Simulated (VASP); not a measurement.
# Mg3CdO4 (P1) in VASP: single point with HSE06

Aim: the single point of Mg3CdO4 with HSE06.

Program: VASP 6.6.1. These are calculated values, not measurements. Logs are shortened: lines on timing, memory, paths and dates and some standing lists are left out, and cuts for length are marked.

## 1. The cell of the first run

The typed cell holds 64 atoms: a = 8.730 Å, b = 8.730 Å, c = 8.730 Å, α = 90.00°, β = 90.00°, γ = 90.00°.

## 2. Single point, HSE06

POSCAR reads:

```
Mg3CdO4
1.0
    8.7297660000      0.0000000000      0.0000000000
    0.0000000000      8.7297660000      0.0000000000
    0.0000000000      0.0000000000      8.7297660000
O Cd Mg
32 8 24
Direct
    0.2491520000      0.9978730000      0.0003450000
    0.2528060000      0.9978820000      0.5035840000
    0.2508580000      0.5003240000      0.9996330000
    0.2608080000      0.5025050000      0.5003940000
    0.7504000000      0.9936530000      0.9859090000
    0.7491920000      0.9859730000      0.5126960000
    0.7465400000      0.5012720000      0.9971480000
    0.7368000000      0.5129000000      0.5005600000
    0.0006810000      0.2621420000      0.9875920000
    0.0152310000      0.2390970000      0.5146140000
    0.9985730000      0.7336950000      0.9991800000
    0.0031200000      0.7630530000      0.5015530000
    0.4975150000      0.2634850000      0.9978210000
    0.4888740000      0.2512920000      0.5011220000
    0.4982710000      0.7355820000      0.9995000000
    0.4978500000      0.7496090000      0.5006190000
    0.0165160000      0.0024550000      0.2692690000
    0.0017400000      0.0139150000      0.7389540000
    0.9985370000      0.4983450000      0.2368200000
    0.9992110000      0.4863520000      0.7596240000
    0.4887270000      0.0015600000      0.2660600000
    0.4986150000      0.0027360000      0.7371930000
    0.4973500000      0.4992490000      0.2509260000
    0.4986110000      0.4976310000      0.7485770000
    0.2632750000      0.2521950000      0.2479410000
    0.2543170000      0.2502920000      0.7529430000
    0.2644290000      0.7484060000      0.2495320000
    0.2638980000      0.7497850000      0.7518930000
    0.7325880000      0.2623750000      0.2337560000
    0.7446950000      0.2510290000      0.7615160000
    0.7318610000      0.7375250000      0.2464280000
    0.7337040000      0.7467140000      0.7514130000
    0.0004100000      0.0009570000      0.9990670000
    0.0002860000      0.5003290000      0.5008690000
    0.4990560000      0.0001100000      0.0002630000
    0.7487960000      0.2495600000      0.5014110000
    0.7479390000      0.9983640000      0.2519200000
    0.0014760000      0.2506990000      0.2490960000
    0.9996680000      0.7497620000      0.2500860000
    0.9988660000      0.7504390000      0.7506100000
    0.0066140000      0.0004520000      0.5061750000
    0.9996340000      0.4974510000      0.9969390000
    0.4956290000      0.9982800000      0.5026790000
    0.4979370000      0.4994770000      0.9987790000
    0.4973880000      0.5012670000      0.5005700000
    0.2525320000      0.2553070000      0.9982380000
    0.2540510000      0.2487330000      0.5029810000
    0.2550190000      0.7444830000      0.0000180000
    0.2567590000      0.7514100000      0.5010230000
    0.7457990000      0.2587910000      0.9954930000
    0.7425980000      0.7418950000      0.9967660000
    0.7402950000      0.7494950000      0.5033670000
    0.2547960000      0.9997830000      0.2560250000
    0.2533440000      0.0019560000      0.7471530000
    0.2563590000      0.5001400000      0.2479900000
    0.2542140000      0.4980450000      0.7517830000
    0.7460870000      0.0001090000      0.7480640000
    0.7407000000      0.5017030000      0.2444600000
    0.7436860000      0.4994710000      0.7529780000
    0.0032010000      0.2500520000      0.7522460000
    0.4959210000      0.2545600000      0.2505290000
    0.4974320000      0.2521220000      0.7497650000
    0.4972450000      0.7449370000      0.2523810000
    0.4985110000      0.7470030000      0.7484370000
```

INCAR.step1 reads:

```
PREC     = Accurate       # precision mode
ENCUT    = 520            # plane-wave cutoff, eV
EDIFF    = 1E-5           # SCF threshold, eV
ISMEAR   = -1             # smearing method
SIGMA    = 0.05           # smearing width, eV
LREAL    = Auto         
LASPH    = True           # aspherical terms in the spheres
NELM     = 120            # most SCF steps
ALGO     = Normal         # electronic algorithm
ISIF     = 2              # what is computed and relaxed
LWAVE    = True           # write WAVECAR
NBANDS   = 206            # bands
GGA      = PE             # functional
GGA_COMPAT= False
```

INCAR.step2 reads:

```
PREC     = Accurate       # precision mode
ENCUT    = 520            # plane-wave cutoff, eV
EDIFF    = 1E-6           # SCF threshold, eV
ISMEAR   = -1             # smearing method
SIGMA    = 0.05           # smearing width, eV
LREAL    = Auto         
LASPH    = True           # aspherical terms in the spheres
NELM     = 120            # most SCF steps
ALGO     = Normal         # electronic algorithm
ISIF     = 2              # what is computed and relaxed
LWAVE    = False          # write WAVECAR
LCHARG   = True           # write CHGCAR
GGA      = PE             # functional
LHFCALC  = True           # exact exchange
HFSCREEN = 0.2079         # screening, 1/A
PRECFOCK = Fast         
LELF     = True           # ELF
LVHAR    = True         
NBANDS   = 206            # bands
ISTART   = 1            
GGA_COMPAT= False
```

KPOINTS reads:

```
regular mesh
0
Gamma
  1 1 1
```

Potentials or basis: VASP PAW PBE potentials, release 64 (O, Cd, Mg).

The run is started by

```
> cat potpaw_PBE.64/O/POTCAR potpaw_PBE.64/Cd/POTCAR potpaw_PBE.64/Mg/POTCAR > POTCAR
> cp INCAR.step1 INCAR
> mpirun -np 1 vasp_gam > vasp.out
> cp INCAR.step2 INCAR
> mpirun -np 1 vasp_gam > vasp.out
```

OUTCAR:

```text
PREC = Accurate
   ENCUT = 520
   EDIFF = 1E-6
   ISMEAR = -1
   LREAL = Auto
   LASPH = True
   NELM = 120
   ISIF = 2
   GGA = PE
   LHFCALC = True
   HFSCREEN = 0.2079
   PRECFOCK = Fast
   ISTART = 1

 ion  position               nearest neighbor table
   1  0.249  0.998  0.000-  33 2.17  35 2.18  54 2.21  48 2.21  53 2.23  46 2.25
   2  0.253  0.998  0.504-  43 2.12  54 2.13  41 2.15  49 2.15  53 2.16  47 2.19
   3  0.251  0.500  1.000-  48 2.13  46 2.14  44 2.16  56 2.16  55 2.17  42 2.19
   4  0.261  0.503  0.500-  45 2.07  49 2.17  56 2.20  55 2.20  47 2.22  34 2.27
   5  0.750  0.994  0.986-  57 2.08  33 2.19  35 2.20  51 2.20  50 2.32  37 2.32
   6  0.749  0.986  0.513-  57 2.06  52 2.07  43 2.22  41 2.25  37 2.28  36 2.30
[... 76 lines left out ...]
  58  0.741  0.502  0.244-  31 2.06  29 2.09  23 2.13   7 2.16   8 2.24  19 2.25  63 3.01  51 3.01
                            44 3.02  50 3.04  61 3.04  45 3.08  42 3.13  52 3.13  39 3.13  36 3.14
  59  0.744  0.499  0.753-   7 2.13  24 2.14  32 2.16  30 2.17   8 2.21  20 2.23  50 2.98  51 3.00
                            44 3.03  64 3.04  62 3.05  45 3.08  52 3.08  42 3.09  36 3.10  40 3.12
  60  0.003  0.250  0.752-   9 2.06  20 2.06  18 2.06  10 2.08  26 2.19  30 2.26  42 3.04  46 3.06
                            41 3.06  33 3.06  54 3.08  56 3.08  47 3.09  50 3.09  34 3.10  36 3.12
  61  0.496  0.255  0.251-  25 2.03  29 2.07  23 2.14  14 2.19  13 2.21  21 2.21  55 3.00  58 3.04
                            47 3.05  46 3.06  53 3.06  44 3.07  45 3.07  36 3.11  35 3.12  50 3.12
  62  0.497  0.252  0.750-  26 2.12  24 2.14  30 2.16  13 2.17  14 2.17  22 2.18  56 3.02  47 3.03
                            46 3.05  59 3.05  50 3.05  54 3.05  44 3.06  45 3.08  36 3.08  57 3.09
  63  0.497  0.745  0.252-  27 2.03  31 2.05  23 2.14  16 2.17  15 2.21  21 2.24  55 3.00  58 3.01
                            49 3.02  45 3.04  52 3.05  48 3.05  53 3.07  44 3.08  51 3.09  43 3.11
  64  0.499  0.747  0.748-  28 2.05  32 2.05  16 2.16  24 2.18  15 2.19  22 2.23  52 3.01  49 3.02
                            51 3.04  59 3.04  56 3.05  45 3.05  48 3.06  43 3.07  44 3.07  54 3.09

  LATTYP: Found a simple cubic cell.
 ALAT       =     8.7297660000

  Lattice vectors:

 A1 = (   8.7297660000,   0.0000000000,   0.0000000000)
 A2 = (   0.0000000000,   8.7297660000,   0.0000000000)
 A3 = (   0.0000000000,   0.0000000000,   8.7297660000)

Analysis of symmetry for initial positions (statically):
=====================================================================
 Subroutine PRICEL returns:
 Original cell was already a primitive cell.

 Routine SETGRP: Setting up the symmetry group for a
 simple cubic supercell.

 Subroutine GETGRP returns: Found  1 space group operations
 (whereof  1 operations were pure point group operations)
 out of a pool of 48 trial point group operations.

The static configuration has the point symmetry C_1 .

Analysis of symmetry for dynamics (positions and initial velocities):
=====================================================================
 Subroutine PRICEL returns:
 Original cell was already a primitive cell.

 Routine SETGRP: Setting up the symmetry group for a
 simple cubic supercell.

 Subroutine GETGRP returns: Found  1 space group operations
 (whereof  1 operations were pure point group operations)
 out of a pool of 48 trial point group operations.

The dynamic configuration has the point symmetry C_1 .

 Subroutine INISYM returns: Found  1 space group operations
 (whereof  1 operations are pure point group operations),
 and found     1 'primitive' translations

[... 179 lines left out ...]
   dimension x,y,z NGX =    70 NGY =   70 NGZ =   70
   dimension x,y,z NGXF=   140 NGYF=  140 NGZF=  140
   ions per type =              32   8  24
   NGX,Y,Z   is equivalent  to a cutoff of  13.33, 13.33, 13.33 a.u.
   NGXF,Y,Z  is equivalent  to a cutoff of  26.66, 26.66, 26.66 a.u.
 SYSTEM =  unknown system
   PREC   = accura    normal or accurate (medium, high low for compatibility)
   ISTART =      1    job   : 0-new  1-cont  2-samecut
   ICHARG =      0    charge: 1-file 2-atom 10-const
   ISPIN  =      1    spin polarized calculation?
   LNONCOLLINEAR =      F non collinear calculations
   LSORBIT =      F    spin-orbit coupling
   LASPH  =      T    aspherical Exc in radial PAW
   ENCUT  =  520.0 eV  38.22 Ry    6.18 a.u.  16.23 16.23 16.23*2*pi/ulx,y,z
   NELM   =    120;   NELMIN=  2; NELMDL=  0     # of ELM steps
   EDIFF  = 0.1E-05   stopping-criterion for ELM
   LREAL  =      T    real-space projection
   EDIFFG = 0.1E-04   stopping-criterion for IOM
   NSW    =      0    number of steps for IOM
   IBRION =     -1    ionic relax: 0-MD 1-quasi-New 2-CG
   NFREE  =      0    steps in history (QN), initial steepest desc. (CG)
   ISIF   =      2    stress and relaxation
   ISYM   =      3    0-nonsym 1-usesym 2-fastsym
   POTIM  = 0.5000    time-step for ionic-motion
   TEBEG  =    0.0;   TEEND  =   0.0 temperature during run
   PSTRESS=    0.0 pullay stress
   NELECT =     336.0000    total number of electrons
   NUPDOWN=      -1.0000    fix difference up-down
   EMIN   =  10.00;   EMAX   =-10.00  energy-range for DOS
   EFERMI =   0.00;   METHOD = LEGACY
   ISMEAR =    -1;   SIGMA  =   0.05  broadening in eV -4-tet -1-fermi 0-gaus
   EFERMI_NEDOS =   21; number of points for ismear=-14 and -15
   IALGO  =     38    algorithm
   IMIX   =      1    mixing-type and parameters
     AMIX     =   0.40;   BMIX     =  1.00
     AMIX_MAG =   1.60;   BMIX_MAG =  1.00
  volume/ion in A,a.u.               =      10.40        70.15
  Fermi-wavevector in a.u.,A,eV,Ry     =   1.303723  2.463679 23.125735  1.699694
  Thomas-Fermi vector in A             =   2.434706
   LORBIT       =      0    0 simple, 1 ext, 2 COOP (PROOUT), +10 PAW based schemes
   GGA     = PE    functional components
   LHFCALC =     T    Hartree Fock is set to
   PRECFOCK=fast      Normal, Fast or Accurate (Low or Medium for compatibility)
   ENCUT4O =  -1.0   cutoff for four orbital integrals eV
   NKREDX  =     1    reduce k-point grid by
   NKREDY  =     1    reduce k-point grid by
   NKREDZ  =     1    reduce k-point grid by
   AEXX    =    0.2500 exact exchange contribution
   HFSCREEN=    0.2079 screening length (either q_TF or 0.3 A-1)
   HFSCREENC=   0.2079 screening length for correlation (either q_TF or 0.3 A-1)
   ENCUTFOCK=  -1.0 apply spherical cutoff to Coloumb kernel
   IVDW    =     0    specifies the selected vdW correction
   LEPSILON=     F    determine dielectric tensor
   LRPA    =     F    only Hartree local field effects (RPA)
 non-spin polarized calculation
  energy-cutoff  :      520.00
  volume of cell :      665.29
 maximum number of plane-waves:      8923
 NGX is ok and might be reduce to    70
  NGX = 36; NGY = 36; NGZ = 36

 number of electron     336.0000052 magnetization

 Free energy of the ion-electron system (eV)
  ---------------------------------------------------
  ext. energy  EPLUGINS =         0.00000000
  ---------------------------------------------------
  free energy    TOTEN  =      -416.26835452 eV

  energy without entropy =     -416.26835452  energy(sigma->0) =     -416.26835452

 E-fermi :   3.5904     XC(G=0):  -9.1824

 val. band max:        2.4029022235   @ k =   0.0000   0.0000   0.0000
 cond. band min:       5.7360403550   @ k =   0.0000   0.0000   0.0000
 fundamental gap:      3.3331381315
 Fermi energy:         3.5903780820

 k-point     1 :       0.0000    0.0000    0.0000
  band No.  band energies     occupation
      1     -17.2588      2.00000
      2     -16.7878      2.00000
      3     -16.7028      2.00000
      4     -16.6501      2.00000
      5     -16.6459      2.00000
      6     -16.5754      2.00000
[... 172 lines left out ...]
    179      10.1433      0.00000
    180      10.4282      0.00000
 [bands above 180 left out]

------------------------ aborting loop because EDIFF is reached ----------------------------------------

  FORCE on cell =-STRESS in cart. coord.  units (eV):
  Direction    XX          YY          ZZ          XY          YZ          ZX
  --------------------------------------------------------------------------------------
  -------------------------------------------------------------------------------------
  Total       -2.1367360     -1.9070237     -1.9404111     -0.2236191     -1.7838402      0.8690472
  in kB       -5.1458088     -4.5926026     -4.6730080     -0.5385323     -4.2959451      2.0928887
  external PRESSURE =      -4.8038065 kB  Pullay stress =       0.0000000 kB

 VOLUME and BASIS-vectors are now :
 -----------------------------------------------------------------------------
  energy-cutoff  :      520.00
  volume of cell :      665.29
      direct lattice vectors                 reciprocal lattice vectors
     8.729766000  0.000000000  0.000000000     0.114550608  0.000000000  0.000000000
     0.000000000  8.729766000  0.000000000     0.000000000  0.114550608  0.000000000
     0.000000000  0.000000000  8.729766000     0.000000000  0.000000000  0.114550608

 POSITION                                       TOTAL-FORCE (eV/Angst)
 -----------------------------------------------------------------------------------
      2.17504      8.71120      0.00301        -0.024732     -0.024901      0.004586
      2.20694      8.71128      4.39617        -0.001867     -0.036431      0.013030
      2.18993      4.36771      8.72656        -0.003864      0.019507      0.007246
      2.27679      4.38675      4.36832         0.010528      0.019587     -0.018134
      6.55082      8.67436      8.60675         0.037876     -0.026089     -0.024765
      6.54027      8.60731      4.47572         0.010002     -0.067082      0.048563
[... 56 lines left out ...]
      4.34083      6.50313      2.20323        -0.039608     -0.096388      0.039664
      4.35188      6.52116      6.53368         0.002353     -0.046122     -0.039726
 -----------------------------------------------------------------------------------
    total drift:                               -0.009463     -0.013470      0.006340

  FREE ENERGIE OF THE ION-ELECTRON SYSTEM (eV)
  ---------------------------------------------------
  free  energy   TOTEN  =      -416.2683545177 eV

  energy  without entropy=     -416.2683545176  energy(sigma->0) =     -416.26835452
```

Run time: 75 min. Hardware: 1 thread of Intel Xeon 8259CL, shared host; peak memory 0.89 GiB.

What came out:

* Free energy: -416.2684 eV
* Pressure: -0.5 GPa
* Largest force: 0.176 eV/Å
* Band gap on the k mesh: 3.33 eV

Forces on the atoms (eV/Å):
```
O   -0.025 -0.025  0.005
O   -0.002 -0.036  0.013
O   -0.004  0.020  0.007
O    0.011  0.020 -0.018
O    0.038 -0.026 -0.025
O    0.010 -0.067  0.049
O    0.009  0.030 -0.009
O   -0.008  0.065  0.003
O   -0.001  0.055 -0.060
O    0.023 -0.059  0.043
O    0.015 -0.049  0.014
O   -0.004  0.035 -0.012
O   -0.033  0.043 -0.027
O   -0.036  0.014  0.012
O    0.015 -0.050  0.015
O   -0.008  0.006 -0.009
O    0.004 -0.008  0.039
O    0.004  0.077 -0.093
O    0.013 -0.010 -0.002
O   -0.007 -0.079  0.040
O   -0.061  0.014  0.077
O    0.011  0.048 -0.075
O   -0.012 -0.016  0.025
O    0.007 -0.033 -0.023
O    0.079 -0.007 -0.042
O    0.032 -0.007  0.035
O    0.078 -0.014 -0.037
O    0.064 -0.003 -0.002
O   -0.042  0.046 -0.039
O   -0.040 -0.008  0.065
O   -0.050 -0.013  0.005
O   -0.058 -0.002  0.040
Cd   0.034  0.036 -0.080
Cd   0.039  0.006  0.031
Cd  -0.033  0.006 -0.042
Cd  -0.071 -0.002  0.081
Cd  -0.070 -0.039  0.032
Cd   0.079  0.037 -0.046
Cd   0.045 -0.038 -0.006
Cd   0.000  0.002  0.000
Mg   0.112  0.008  0.072
Mg  -0.002 -0.037 -0.042
Mg  -0.106 -0.046  0.044
Mg   0.002 -0.001  0.000
Mg  -0.040  0.044 -0.002
Mg   0.046  0.095 -0.049
Mg   0.064 -0.054  0.052
Mg   0.086 -0.091 -0.001
Mg   0.123  0.053  0.004
Mg  -0.044  0.152 -0.078
Mg  -0.088 -0.129 -0.049
Mg  -0.143  0.000  0.058
Mg   0.065  0.004  0.104
Mg   0.036  0.050 -0.102
Mg   0.138 -0.002 -0.046
Mg   0.081 -0.047  0.046
Mg  -0.044 -0.006 -0.030
Mg  -0.135  0.037 -0.097
Mg  -0.085  0.007  0.097
Mg   0.058  0.001  0.033
Mg  -0.082  0.094 -0.005
Mg  -0.050  0.041  0.006
Mg  -0.040 -0.096  0.040
Mg   0.002 -0.046 -0.040
```

Stress tensor (GPa, compression positive):
```
-0.51 -0.05  0.21
-0.05 -0.46 -0.43
 0.21 -0.43 -0.47
```

Caveat: the k points lie up to 0.72 Å⁻¹ apart; the PAW data sets were made with another functional, which shifts forces and pressure a little. A k mesh can miss the band edges.
